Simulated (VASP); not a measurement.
# SiH₂BrCl: training a force field on the fly

SiH₂BrCl, molecule in box, 5 atoms in the cell. PBE, machine-learned force field trained on the fly; PAW potentials Cl, Si, Br, H (PBE set).

## Input

INCAR.step1:
```
ALGO = Fast
ANDERSEN_PROB = 0.1
EDIFF = 1E-5
ENCUT = 260
IBRION = 0
ISIF = 2
ISMEAR = 0
ISYM = 0
LCHARG = False
LREAL = False
LWAVE = False
MDALGO = 1
ML_CTIFOR = 1E-6
ML_ICRITERIA = 0
ML_LMLFF = True
ML_MODE = train
ML_NMDINT = 1
ML_WTSIF = 1E-10
NELM = 100
NELMIN = 4
NSW = 160
POTIM = 0.7
PREC = Normal
RANDOM_SEED = 800554 0 0
SIGMA = 0.05
TEBEG = 300
```

INCAR.step2:
```
ALGO = Fast
EDIFF = 1E-5
ENCUT = 260
IBRION = 0
ISIF = 2
ISMEAR = 0
ISYM = 0
LANGEVIN_GAMMA = 10 10 10 10
LCHARG = False
LREAL = False
LWAVE = False
MDALGO = 3
ML_CTIFOR = 0.02
ML_LMLFF = True
ML_MODE = train
ML_NMDINT = 2
ML_WTSIF = 1E-10
NELM = 100
NELMIN = 4
NSW = 2500
POTIM = 0.7
PREC = Normal
RANDOM_SEED = 398916 0 0
SIGMA = 0.05
TEBEG = 180
TEEND = 375
```

INCAR.step3:
```
ALGO = Fast
EDIFF = 1E-5
ENCUT = 260
ISMEAR = 0
ISYM = 0
LCHARG = False
LREAL = False
LWAVE = False
ML_LMLFF = True
ML_MODE = refit
NELM = 100
NELMIN = 4
PREC = Normal
SIGMA = 0.05
```

INCAR.step4:
```
ENCUT = 260
IBRION = -1
ISMEAR = 0
ISYM = 0
LCHARG = False
LWAVE = False
ML_LMLFF = True
ML_MODE = run
NSW = 0
NWRITE = 2
PREC = Normal
SIGMA = 0.05
```

INCAR.step5:
```
ALGO = Fast
EDIFF = 1E-5
ENCUT = 260
ISMEAR = 0
ISYM = 0
LCHARG = False
LREAL = False
LWAVE = False
NELM = 100
NELMIN = 4
PREC = Normal
SIGMA = 0.05
```

INCAR.step6:
```
EDIFFG = -2E-4
ENCUT = 260
IBRION = 2
ISIF = 2
ISMEAR = 0
ISYM = 0
LCHARG = False
LWAVE = False
ML_LMLFF = True
ML_MODE = run
NSW = 300
NWRITE = 0
PREC = Normal
SIGMA = 0.05
```

INCAR.step9, as INCAR.step6 but for:
```
- EDIFFG = -2E-4
- IBRION = 2
- ISIF = 2
- NSW = 300
+ IBRION = 5
+ NFREE = 2
+ NSW = 1
+ POTIM = 0.01
```

KPOINTS:
```
k-points
0
Gamma
  1 1 1
```

POSCAR.step1:
```
SiH2BrCl
1.0
    8.5000000000      0.0000000000      0.0000000000
    0.0000000000      9.0000000000      0.0000000000
    0.0000000000      0.0000000000      9.0000000000
Cl Si Br H
1 1 1 2
Direct
    0.3688294000      0.4403555600      0.6640611100
    0.4931705800      0.4913666700      0.4768944500
    0.3587823600      0.6466333300      0.3359388900
    0.5198882300      0.3533666700      0.3919944500
    0.6412176400      0.5645444400      0.5214388900
```

Commands (each step's output is kept before the next begins):
```
cat potpaw_PBE.64/Cl/POTCAR potpaw_PBE.64/Si/POTCAR potpaw_PBE.64/Br/POTCAR potpaw_PBE.64/H/POTCAR > POTCAR
cp INCAR.step1 INCAR
cp POSCAR.step1 POSCAR
mpirun -np 4 vasp_gam > vasp.out
cp ML_ABN ../ML_AB
cp CONTCAR POSCAR
cp ../ML_AB ML_AB
cp INCAR.step2 INCAR
mpirun -np 4 vasp_gam > vasp.out
cp ML_ABN ../ML_AB
cp CONTCAR POSCAR
cp ../ML_AB ML_AB
cp INCAR.step3 INCAR
mpirun -np 4 vasp_gam > vasp.out
cp ML_FFN ../ML_FF
cp ../ML_FF ML_FF
rm ML_AB
cp INCAR.step4 INCAR
mpirun -np 4 vasp_gam > vasp.out
cp INCAR.step5 INCAR
mpirun -np 4 vasp_gam > vasp.out
cp INCAR.step6 INCAR
mpirun -np 4 vasp_gam > vasp.out
cp CONTCAR ../POSCAR.min
cp CONTCAR POSCAR
cp INCAR.step5 INCAR
mpirun -np 4 vasp_gam > vasp.out
cp INCAR.step4 INCAR
mpirun -np 4 vasp_gam > vasp.out
cp INCAR.step9 INCAR
mpirun -np 4 vasp_gam > vasp.out
# HESSEMAT: energy, positions and Cartesian Hessian from this step
cp HESSEMAT ../HESSEMAT
```

## Result

- Force error of the fit (eV/Å): 0.017
- Energy error of the fit (eV/atom): 0.0007
- DFT steps: 176

The training runs are MD at 180 to 375 K, 1.9 ps in all.

Between the relaxed minimum and a frame of the training run, the force field gives 0.175 eV and DFT 0.164 eV.

ML_LOGFILE.step1:
```
# STATUS This line describes the overall status of each step.
# STATUS
# STATUS nstep ..... MD time step or input structure counter
# STATUS state ..... One-word description of step action
# STATUS             - "accurate"  (1) : Errors are low, force field is used
# STATUS             - "threshold" (2) : Errors exceeded threshold, structure is sampled from ab initio
# STATUS             - "learning"  (3) : Stored configurations are used for training force field
# STATUS             - "critical"  (4) : Errors are high, ab initio sampling and learning is enforced
# STATUS             - "predict"   (5) : Force field is used in prediction mode only, no error checking
# STATUS             - "predfast"  (6) : Prediction mode only, no error checking, no error estimates
# STATUS             - "interval"  (7) : Errors exceeded threshold, but too close to last sampling (ML_NMDINT)
# STATUS is ........ Integer representation of above one-word description (integer in parenthesis)
# STATUS doabin .... Perform ab initio calculation (T/F)
# STATUS iff ....... Force field available (T/F, False after startup hints to possible convergence problems)
[... 34 lines left out ...]
BEEF                  157   4.44773819E-06   2.67654631E-03   1.26597849E-03   1.00000000E-06   3.27260820E-02   2.00470631E-02
BEEF                  158   3.79956577E-06   2.18072618E-03   1.02756310E-03   1.00000000E-06   3.14029710E-02   1.85143463E-02
BEEF                  159   3.37940077E-06   2.03390219E-03   9.38556155E-04   1.00000000E-06   2.98222142E-02   1.67957534E-02
BEEF                  160   3.10823964E-06   1.83737819E-03   8.52330910E-04   1.00000000E-06   2.90256524E-02   1.64011804E-02
ERR                   157   5.13990360E-05   3.72529808E-03   1.58518413E+00
ERR                   158   5.33097367E-05   3.72247041E-03   1.58450720E+00
ERR                   159   5.05955097E-05   3.72472274E-03   1.58822821E+00
ERR                   160   4.83622116E-05   3.77188126E-03   1.59134164E+00
```

ML_LOGFILE.step2:
```
# STATUS This line describes the overall status of each step.
# STATUS
# STATUS nstep ..... MD time step or input structure counter
# STATUS state ..... One-word description of step action
# STATUS             - "accurate"  (1) : Errors are low, force field is used
# STATUS             - "threshold" (2) : Errors exceeded threshold, structure is sampled from ab initio
# STATUS             - "learning"  (3) : Stored configurations are used for training force field
# STATUS             - "critical"  (4) : Errors are high, ab initio sampling and learning is enforced
# STATUS             - "predict"   (5) : Force field is used in prediction mode only, no error checking
# STATUS             - "predfast"  (6) : Prediction mode only, no error checking, no error estimates
# STATUS             - "interval"  (7) : Errors exceeded threshold, but too close to last sampling (ML_NMDINT)
# STATUS is ........ Integer representation of above one-word description (integer in parenthesis)
# STATUS doabin .... Perform ab initio calculation (T/F)
# STATUS iff ....... Force field available (T/F, False after startup hints to possible convergence problems)
[... 34 lines left out ...]
BEEF                 2497   2.36002949E-05   8.20459753E-03   3.72400696E-03   2.00000000E-02   3.57946291E-02   2.65793859E-02
BEEF                 2498   2.34388210E-05   7.86048879E-03   3.58850847E-03   2.00000000E-02   3.59299680E-02   2.61573093E-02
BEEF                 2499   2.32173518E-05   7.57120175E-03   3.45583128E-03   2.00000000E-02   3.63083321E-02   2.57184007E-02
BEEF                 2500   2.26718729E-05   7.31074584E-03   3.29635407E-03   2.00000000E-02   3.64877077E-02   2.51200509E-02
ERR                     0   4.85040262E-05   3.77013536E-03   1.59109847E+00
ERR                   341   6.55515571E-05   4.04408118E-03   1.55419189E+00
ERR                  2417   8.94979157E-05   4.98228064E-03   1.55231045E+00
ERR                  2469   9.12674712E-05   4.82636810E-03   1.53247274E+00
```

ML_LOGFILE.step3:
```
# STATUS This line describes the overall status of each step.
# STATUS
# STATUS nstep ..... MD time step or input structure counter
# STATUS state ..... One-word description of step action
# STATUS             - "accurate"  (1) : Errors are low, force field is used
# STATUS             - "threshold" (2) : Errors exceeded threshold, structure is sampled from ab initio
# STATUS             - "learning"  (3) : Stored configurations are used for training force field
# STATUS             - "critical"  (4) : Errors are high, ab initio sampling and learning is enforced
# STATUS             - "predict"   (5) : Force field is used in prediction mode only, no error checking
# STATUS             - "predfast"  (6) : Prediction mode only, no error checking, no error estimates
# STATUS             - "interval"  (7) : Errors exceeded threshold, but too close to last sampling (ML_NMDINT)
# STATUS is ........ Integer representation of above one-word description (integer in parenthesis)
# STATUS doabin .... Perform ab initio calculation (T/F)
# STATUS iff ....... Force field available (T/F, False after startup hints to possible convergence problems)
[... 20 lines left out ...]
# BEEF bee_ave_stress ... Bayesian error estimate of stresses (average) (kB)
# BEEF              nstep       bee_energy    bee_max_force    bee_ave_force        threshold   bee_max_stress   bee_ave_stress
# BEEF                  2                3                4                5                6                7                8
# SPRSC This line shows the results of sparsification regarding the number
# SPRSC of reference structures and local reference configurations.
# SPRSC
STATUS                  0  learning  3      T      F         0         0
STATUS                  1  accurate  1      F      T         1         1
SPRSC                   0       175       175 Cl        43        43 Si        61        61 Br        45        45 H         89        89
ERR                     0   6.98384320E-04   1.71952639E-02   7.85693479E-02
```

Limits: the nuclei move classically; the refit leaves out ML_WTSIF, which the training sets, so it also fits the stress of the vacuum and its force errors grow; set it there too.

VASP 6.6.1 took 141 s on 4 cores (Intel Xeon 6975P-C (Granite Rapids)), a shared host.
